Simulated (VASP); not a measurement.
Given:

```
BiLi3
1.0
    0.00000     3.34998     3.34998
    3.34998     0.00000     3.34998
    3.34998     3.34998     0.00000
Li Bi
3 1
Direct
  0.75000   0.75000   0.75000
  0.25000   0.25000   0.25000
  0.50000   0.50000   0.50000
  0.00000   0.00000   0.00000
```

All values below come from PBE GGA, VASP's PBE PAW potentials (set 64) (plane waves; VASP). Run with 500 eV cut-off, Gaussian smearing of 0.050 eV, potentials Li_sv Bi_d.

Unless said otherwise, spin-orbit coupling is left out, though it shifts the bands of the heavy elements here.

**Question.** Give the energies of bands 10 to 15 at the high-symmetry points, in eV from the valence-band maximum.

**Answer.** 
```csv
band,Γ,X,U,L,W
10,-0.01,-3.40,-3.12,-3.87,-2.89
11,-0.01,-2.19,-2.98,-0.67,-2.89
12,-0.01,-2.19,-1.81,-0.67,-2.53
13,0.98,0.38,1.17,1.60,2.32
14,2.91,2.88,4.10,2.12,3.26
15,2.91,6.67,5.09,2.12,4.82
```

The gap is indirect, 0.37 eV, from the valence maximum at K-Γ at 0.79 to the conduction minimum at X.

The structure comes from a computed database's Li3Bi entry (Fm-3m); how it stands against other phases isn't given here. It was relaxed first.
